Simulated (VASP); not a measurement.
Computed with PBE GGA, VASP's PBE PAW potentials (set 64) (plane waves; VASP 6.6.1).

VASP input:

### INCAR
```
ISMEAR=0   # Gaussian
EDIFF=1E-5   # SCF stop (eV)
GGA=PE   # PBE
LCHARG=.FALSE.
NELM=100   # most electronic steps
LASPH=.TRUE.
NSW=120
ALGO=Normal
ISIF=2   # forces and stress, cell fixed
LWAVE=.TRUE.
IBRION=2   # conjugate gradients
ENCUT=400   # plane-wave cut-off (eV)
LDIPOL=.TRUE.
PREC=Normal
SIGMA=0.05   # width (eV)
SYSTEM=MgTe(110) slab
NELMIN=4
EDIFFG=-0.03   # ionic stop
IDIPOL=3
LREAL=Auto   # projection in real space or not
LMAXMIX=4   # l cut-off of mixed one-centre charges
DIPOL=0.5 0.5 0.5
```

File KPOINTS:
```
Automatic mesh
0
Gamma
3 3 1
0 0 0
```

POSCAR:
```
MgTe(110) slab
1
    7.9836049726     0.0000000000     0.0000000000
   -0.0000000000     7.4946170146     0.0000000000
    0.0000000000     0.0000000000    31.3282941561
Mg Te
14 14
Direct
  0.1164017511   0.0281680002   0.2952769378
  0.8835982489   0.5281680002   0.2952769378
  0.6750329859   0.9880328535   0.3485657648
  0.3249670141   0.4880328535   0.3485657648
  0.1704309097   0.9962733454   0.4259276440
  0.8295690903   0.4962733454   0.4259276440
  0.6684051787   0.9985300210   0.5000000000
  0.3315948213   0.4985300210   0.5000000000
  0.1704309097   0.9962733454   0.5740723560
  0.8295690903   0.4962733454   0.5740723560
  0.6750329859   0.9880328535   0.6514342352
  0.3249670141   0.4880328535   0.6514342352
  0.1164017511   0.0281680002   0.7047230622
  0.8835982489   0.5281680002   0.7047230622
  0.1795982765   0.3738416891   0.2721402556
  0.8204017235   0.8738416891   0.2721402556
  0.6626243230   0.3674655090   0.3527682075
  0.3373756770   0.8674655090   0.3527682075
  0.1656439473   0.3746038884   0.4248897832
  0.8343560527   0.8746038884   0.4248897832
  0.6665192761   0.3766994080   0.5000000000
  0.3334807239   0.8766994080   0.5000000000
  0.1656439473   0.3746038884   0.5751102168
  0.8343560527   0.8746038884   0.5751102168
  0.6626243230   0.3674655090   0.6472317925
  0.3373756770   0.8674655090   0.6472317925
  0.1795982765   0.3738416891   0.7278597444
  0.8204017235   0.8738416891   0.7278597444
```

POTCAR, in this order: Mg Te (PBE.64 set). Program: vasp_std.

The run wrote:

OUTCAR:
```
 ion  position               nearest neighbor table
   1  0.116  0.028  0.295-  16 2.73  15 2.74  18 2.79
   2  0.884  0.528  0.295-  15 2.73  16 2.74  17 2.79
   3  0.675  0.988  0.349-  16 2.79  20 2.84  18 2.85  17 2.85
   4  0.325  0.488  0.349-  15 2.79  19 2.84  17 2.85  18 2.85
   5  0.170  0.996  0.426-  22 2.81  18 2.82  20 2.83  19 2.84
   6  0.830  0.496  0.426-  21 2.81  17 2.82  19 2.83  20 2.84
   7  0.668  0.999  0.500-  22 2.83  21 2.83  20 2.86  24 2.86
   8  0.332  0.499  0.500-  21 2.83  22 2.83  19 2.86  23 2.86
   9  0.170  0.996  0.574-  22 2.81  26 2.82  24 2.83  23 2.84
  10  0.830  0.496  0.574-  21 2.81  25 2.82  23 2.83  24 2.84
  11  0.675  0.988  0.651-  28 2.79  24 2.84  26 2.85  25 2.85
  12  0.325  0.488  0.651-  27 2.79  23 2.84  25 2.85  26 2.85
  13  0.116  0.028  0.705-  28 2.73  27 2.74  26 2.79
  14  0.884  0.528  0.705-  27 2.73  28 2.74  25 2.79
  15  0.180  0.374  0.272-   2 2.73   1 2.74   4 2.79
  16  0.820  0.874  0.272-   1 2.73   2 2.74   3 2.79
  17  0.663  0.367  0.353-   2 2.79   6 2.82   4 2.85   3 2.85
  18  0.337  0.867  0.353-   1 2.79   5 2.82   3 2.85   4 2.85
  19  0.166  0.375  0.425-   6 2.83   5 2.84   4 2.84   8 2.86
  20  0.834  0.875  0.425-   5 2.83   6 2.84   3 2.84   7 2.86
  21  0.667  0.377  0.500-   6 2.81  10 2.81   8 2.83   7 2.83
  22  0.333  0.877  0.500-   5 2.81   9 2.81   7 2.83   8 2.83
  23  0.166  0.375  0.575-  10 2.83   9 2.84  12 2.84   8 2.86
  24  0.834  0.875  0.575-   9 2.83  10 2.84  11 2.84   7 2.86
  25  0.663  0.367  0.647-  14 2.79  10 2.82  12 2.85  11 2.85
  26  0.337  0.867  0.647-  13 2.79   9 2.82  11 2.85  12 2.85
  27  0.180  0.374  0.728-  14 2.73  13 2.74  12 2.79
  28  0.820  0.874  0.728-  13 2.73  14 2.74  11 2.79
  LATTYP: Found a simple orthorhombic cell.
 ALAT       =     7.4946170146
 B/A-ratio  =     1.0652452229
 C/A-ratio  =     4.1801060808
 Subroutine PRICEL returns:
 Original cell was already a primitive cell.
 Subroutine GETGRP returns: Found  4 space group operations
The static configuration has the point symmetry C_1h.
 The point group associated with its full space group is C_2v.
The dynamic configuration has the point symmetry C_1h.
 Subroutine INISYM returns: Found  4 space group operations
 Subroutine IBZKPT returns following result:
 Found      4 irreducible k-points:

 Following reciprocal coordinates:
            Coordinates               Weight
  0.000000  0.000000  0.000000      1.000000
  0.333333  0.000000  0.000000      2.000000
  0.000000  0.333333  0.000000      2.000000
  0.333333  0.333333  0.000000      4.000000
   k-points           NKPTS =      4   k-points in BZ     NKDIM =      4   number of bands    NBANDS=     71
   number of dos      NEDOS =    301   number of ions     NIONS =     28
   total plane-waves  NPLWV = 256000
   dimension x,y,z NGX =    40 NGY =   40 NGZ =  160
   dimension x,y,z NGXF=    80 NGYF=   80 NGZF=  320
   ions per type =              14  14
   PREC   = normal    normal or accurate (medium, high low for compatibility)
   ISTART =      0    job   : 0-new  1-cont  2-samecut
   ICHARG =      2    charge: 1-file 2-atom 10-const
   ISPIN  =      1    spin polarized calculation?
   LNONCOLLINEAR =      F non collinear calculations
   LSORBIT =      F    spin-orbit coupling
   INIWAV =      1    electr: 0-lowe 1-rand  2-diag
   ENCUT  =  400.0 eV  29.40 Ry    5.42 a.u.  13.02 12.22 51.09*2*pi/ulx,y,z
   NELM   =    100;   NELMIN=  4; NELMDL= -5     # of ELM steps
   EDIFF  = 0.1E-04   stopping-criterion for ELM
   LREAL  =      T    real-space projection
   NLSPLINE    = F    spline interpolate recip. space projectors
   LMAXMIX     =    4 max onsite mixed and CHGCAR
   VOSKOWN=      0    Vosko Wilk Nusair interpolation
   EDIFFG = -.3E-01   stopping-criterion for IOM
   NSW    =    120    number of steps for IOM
   NBLOCK =      1;   KBLOCK =    120    inner block; outer block
   IBRION =      2    ionic relax: 0-MD 1-quasi-New 2-CG
   NFREE  =      1    steps in history (QN), initial steepest desc. (CG)
   ISIF   =      2    stress and relaxation
...
```

**OSZICAR**
```
...
DAV:   6    -0.875200379480E+02   -0.38895E-05   -0.22079E-05   488   0.117E-02
   3 F= -.87520038E+02 E0= -.87520038E+02  d E =-.100968E-01
       N       E                     dE             d eps       ncg     rms          rms(c)
DAV:   1    -0.875227322300E+02   -0.26982E-02   -0.48556E-02   582   0.606E-01    0.131E-01
DAV:   2    -0.875229833096E+02   -0.25108E-03   -0.25826E-03   664   0.131E-01    0.440E-02
DAV:   3    -0.875229913478E+02   -0.80383E-05   -0.59528E-05   680   0.244E-02    0.344E-02
DAV:   4    -0.875229992206E+02   -0.78728E-05   -0.85904E-06   416   0.951E-03
   4 F= -.87522999E+02 E0= -.87522999E+02  d E =-.296127E-02
       N       E                     dE             d eps       ncg     rms          rms(c)
DAV:   1    -0.875269762273E+02   -0.39849E-02   -0.43370E-01   568   0.181E+00    0.365E-01
DAV:   2    -0.875291743734E+02   -0.21981E-02   -0.22823E-02   664   0.390E-01    0.143E-01
DAV:   3    -0.875292251578E+02   -0.50784E-04   -0.51502E-04   672   0.720E-02    0.114E-01
DAV:   4    -0.875292737857E+02   -0.48628E-04   -0.81573E-05   664   0.277E-02    0.655E-02
DAV:   5    -0.875293259522E+02   -0.52166E-04   -0.11660E-04   633   0.298E-02    0.171E-02
DAV:   6    -0.875293284443E+02   -0.24921E-05   -0.11308E-05   432   0.965E-03
   5 F= -.87529328E+02 E0= -.87529328E+02  d E =-.929050E-02
       N       E                     dE             d eps       ncg     rms          rms(c)
DAV:   1    -0.875202993133E+02    0.90266E-02   -0.17476E+00   568   0.363E+00    0.745E-01
DAV:   2    -0.875292079216E+02   -0.89086E-02   -0.92705E-02   664   0.785E-01    0.289E-01
DAV:   3    -0.875293876259E+02   -0.17970E-03   -0.20538E-03   672   0.145E-01    0.232E-01
DAV:   4    -0.875295642230E+02   -0.17660E-03   -0.34247E-04   664   0.567E-02    0.133E-01
DAV:   5    -0.875297597994E+02   -0.19558E-03   -0.46687E-04   633   0.594E-02    0.346E-02
DAV:   6    -0.875297700059E+02   -0.10206E-04   -0.51430E-05   680   0.196E-02    0.430E-02
DAV:   7    -0.875297703262E+02   -0.32032E-06   -0.12094E-05   392   0.101E-02
   6 F= -.87529770E+02 E0= -.87529770E+02  d E =-.973238E-02
       N       E                     dE             d eps       ncg     rms          rms(c)
DAV:   1    -0.875297126165E+02    0.57389E-04   -0.34847E-01   568   0.162E+00    0.315E-01
DAV:   2    -0.875314528098E+02   -0.17402E-02   -0.18268E-02   664   0.349E-01    0.137E-01
DAV:   3    -0.875314789273E+02   -0.26117E-04   -0.40755E-04   672   0.642E-02    0.109E-01
DAV:   4    -0.875315081757E+02   -0.29248E-04   -0.68783E-05   664   0.255E-02    0.617E-02
DAV:   5    -0.875315399213E+02   -0.31746E-04   -0.92875E-05   633   0.264E-02    0.154E-02
DAV:   6    -0.875315412873E+02   -0.13660E-05   -0.93466E-06   432   0.894E-03
   7 F= -.87531541E+02 E0= -.87531541E+02  d E =-.115033E-01
       N       E                     dE             d eps       ncg     rms          rms(c)
DAV:   1    -0.875339092319E+02   -0.23693E-02   -0.79061E-02   568   0.761E-01    0.143E-01
DAV:   2    -0.875343073741E+02   -0.39814E-03   -0.43098E-03   656   0.169E-01    0.633E-02
DAV:   3    -0.875343097670E+02   -0.23929E-05   -0.10643E-04   688   0.319E-02    0.515E-02
DAV:   4    -0.875343109911E+02   -0.12241E-05   -0.65607E-06   408   0.915E-03
   8 F= -.87534311E+02 E0= -.87534311E+02  d E =-.276970E-02
       N       E                     dE             d eps       ncg     rms          rms(c)
DAV:   1    -0.875360379416E+02   -0.17282E-02   -0.70704E-01   568   0.228E+00    0.443E-01
DAV:   2    -0.875396124520E+02   -0.35745E-02   -0.38544E-02   656   0.505E-01    0.179E-01
DAV:   3    -0.875396647366E+02   -0.52285E-04   -0.10072E-03   688   0.970E-02    0.142E-01
DAV:   4    -0.875396936106E+02   -0.28874E-04   -0.69654E-05   648   0.274E-02    0.899E-02
DAV:   5    -0.875397383508E+02   -0.44740E-04   -0.24031E-04   656   0.461E-02    0.288E-02
DAV:   6    -0.875397433068E+02   -0.49560E-05   -0.42401E-05   680   0.153E-02
   9 F= -.87539743E+02 E0= -.87539743E+02  d E =-.820202E-02
       N       E                     dE             d eps       ncg     rms          rms(c)
DAV:   1    -0.875231825063E+02    0.16556E-01   -0.28575E+00   568   0.457E+00    0.904E-01
DAV:   2    -0.875377833786E+02   -0.14601E-01   -0.15733E-01   656   0.102E+00    0.360E-01
DAV:   3    -0.875379658271E+02   -0.18245E-03   -0.40132E-03   688   0.195E-01    0.289E-01
DAV:   4    -0.875380718201E+02   -0.10599E-03   -0.29073E-04   656   0.559E-02    0.182E-01
DAV:   5    -0.875382524041E+02   -0.18058E-03   -0.95736E-04   656   0.919E-02    0.558E-02
DAV:   6    -0.875382752059E+02   -0.22802E-04   -0.17162E-04   680   0.308E-02    0.482E-02
DAV:   7    -0.875382823688E+02   -0.71629E-05   -0.11468E-05   424   0.107E-02
  10 F= -.87538282E+02 E0= -.87538282E+02  d E =-.674108E-02
       N       E                     dE             d eps       ncg     rms          rms(c)
DAV:   1    -0.875362930028E+02    0.19822E-02   -0.96775E-01   568   0.266E+00    0.513E-01
DAV:   2    -0.875411553088E+02   -0.48623E-02   -0.52490E-02   656   0.589E-01    0.217E-01
DAV:   3    -0.875412218942E+02   -0.66585E-04   -0.13656E-03   688   0.113E-01    0.172E-01
DAV:   4    -0.875412650869E+02   -0.43193E-04   -0.97768E-05   648   0.326E-02    0.109E-01
DAV:   5    -0.875413381305E+02   -0.73044E-04   -0.30959E-04   649   0.524E-02    0.329E-02
DAV:   6    -0.875413463215E+02   -0.81910E-05   -0.59762E-05   680   0.181E-02
  11 F= -.87541346E+02 E0= -.87541346E+02  d E =-.980503E-02
       N       E                     dE             d eps       ncg     rms          rms(c)
DAV:   1    -0.875428109872E+02   -0.14729E-02   -0.27972E-01   568   0.136E+00    0.290E-01
DAV:   2    -0.875441309618E+02   -0.13200E-02   -0.14828E-02   664   0.307E-01    0.106E-01
DAV:   3    -0.875440865425E+02    0.44419E-04   -0.36515E-04   680   0.629E-02    0.930E-02
DAV:   4    -0.875440771297E+02    0.94128E-05   -0.79172E-05   648   0.289E-02
  12 F= -.87544077E+02 E0= -.87544077E+02  d E =-.273081E-02
       N       E                     dE             d eps       ncg     rms          rms(c)
DAV:   1    -0.875422251353E+02    0.18614E-02   -0.59156E-01   568   0.197E+00    0.434E-01
DAV:   2    -0.875450262566E+02   -0.28011E-02   -0.31154E-02   664   0.446E-01    0.142E-01
DAV:   3    -0.875449535666E+02    0.72690E-04   -0.78670E-04   696   0.926E-02    0.125E-01
DAV:   4    -0.875449535710E+02   -0.44020E-08   -0.17434E-04   672   0.420E-02    0.662E-02
DAV:   5    -0.875449769565E+02   -0.23385E-04   -0.68346E-05   648   0.247E-02    0.168E-02
DAV:   6    -0.875449863436E+02   -0.93871E-05   -0.12468E-05   456   0.106E-02
  13 F= -.87544986E+02 E0= -.87544986E+02  d E =-.364002E-02
       N       E                     dE             d eps       ncg     rms          rms(c)
DAV:   1    -0.875449226231E+02    0.54333E-04   -0.35351E-02   568   0.482E-01    0.103E-01
DAV:   2    -0.875450935955E+02   -0.17097E-03   -0.19078E-03   664   0.110E-01    0.397E-02
DAV:   3    -0.875450888601E+02    0.47353E-05   -0.47388E-05   640   0.229E-02    0.343E-02
DAV:   4    -0.875450877113E+02    0.11488E-05   -0.10809E-05   448   0.115E-02
  14 F= -.87545088E+02 E0= -.87545088E+02  d E =-.374139E-02
       N       E                     dE             d eps       ncg     rms          rms(c)
DAV:   1    -0.875459807207E+02   -0.89186E-03   -0.38454E-02   568   0.532E-01    0.110E-01
DAV:   2    -0.875461678861E+02   -0.18717E-03   -0.21003E-03   680   0.118E-01    0.438E-02
DAV:   3    -0.875461691407E+02   -0.12546E-05   -0.63809E-05   680   0.242E-02    0.364E-02
DAV:   4    -0.875461701690E+02   -0.10282E-05   -0.42815E-06   384   0.748E-03
  15 F= -.87546170E+02 E0= -.87546170E+02  d E =-.108246E-02
```

File OUTCAR:
```
------------------------ aborting loop because EDIFF is reached ----------------------------------------
  FORCE on cell =-STRESS in cart. coord.  units (eV):
  Direction    XX          YY          ZZ          XY          YZ          ZX
  --------------------------------------------------------------------------------------
  Total       -1.7485009     -1.9714864     -0.6291456      0.0000000      0.0000000      0.0000000
  in kB       -1.4944838     -1.6850746     -0.5377452      0.0000000      0.0000000      0.0000000
  external PRESSURE =      -1.2391012 kB  Pullay stress =       0.0000000 kB
  volume of cell :     1874.50
      direct lattice vectors                 reciprocal lattice vectors
     7.983604973  0.000000000  0.000000000     0.125256698  0.000000000  0.000000000
     0.000000000  7.494617015  0.000000000     0.000000000  0.133429100  0.000000000
     0.000000000  0.000000000 31.328294156     0.000000000  0.000000000  0.031920027
  FREE ENERGIE OF THE ION-ELECTRON SYSTEM (eV)
  ---------------------------------------------------
  free  energy   TOTEN  =       -87.5461701690 eV

  energy  without entropy=      -87.5461701690  energy(sigma->0) =      -87.54617017

 reached required accuracy - stopping structural energy minimisation
```
(Selected blocks of OUTCAR.)

File CONTCAR:
```
MgTe(110) slab
   1.00000000000000
     7.9836049726000002    0.0000000000000000    0.0000000000000000
     0.0000000000000000    7.4946170146000002    0.0000000000000000
     0.0000000000000000    0.0000000000000000   31.3282941561000001
  Mg              Te
    14    14
Direct
     0.1093108800755352    0.0373283311931962    0.2971119394124546
     0.8906891199244645    0.5373283311931959    0.2971119394124546
     0.6678730517027677    0.9880496252209856    0.3494449705262951
     0.3321269482972321    0.4880496252209856    0.3494449705262951
     0.1675868874018901    0.9925224168755545    0.4273768534788669
     0.8324131125981100    0.4925224168755546    0.4273768534788669
     0.6704450787003421    0.9918012961361093    0.5000000000000000
     0.3295549212996579    0.4918012961361094    0.5000000000000000
     0.1675868874018901    0.9925224168755545    0.5726231465211330
     0.8324131125981100    0.4925224168755546    0.5726231465211330
     0.6678730517027677    0.9880496252209856    0.6505550294737050
     0.3321269482972321    0.4880496252209856    0.6505550294737050
     0.1093108800755352    0.0373283311931962    0.7028880605875455
     0.8906891199244645    0.5373283311931959    0.7028880605875455
     0.1848954355776565    0.3790813096704187    0.2732357842921154
     0.8151045644223435    0.8790813096704188    0.2732357842921154
     0.6693014019804067    0.3687879246783524    0.3531856640541332
     0.3306985980195933    0.8687879246783526    0.3531856640541332
     0.1671547953288120    0.3701373736195696    0.4253845351882714
     0.8328452046711881    0.8701373736195694    0.4253845351882714
     0.6634976757938743    0.3683847415477311    0.5000000000000000
     0.3365023242061257    0.8683847415477310    0.5000000000000000
     0.1671547953288120    0.3701373736195696    0.5746154648117288
     0.8328452046711881    0.8701373736195694    0.5746154648117288
     0.6693014019804067    0.3687879246783524    0.6468143359458668
     0.3306985980195933    0.8687879246783526    0.6468143359458668
     0.1848954355776565    0.3790813096704187    0.7267642157078846
     0.8151045644223435    0.8790813096704188    0.7267642157078846
```

The cell is a thin slab with vacuum, built from MgTe (wurtzite): (110) face.
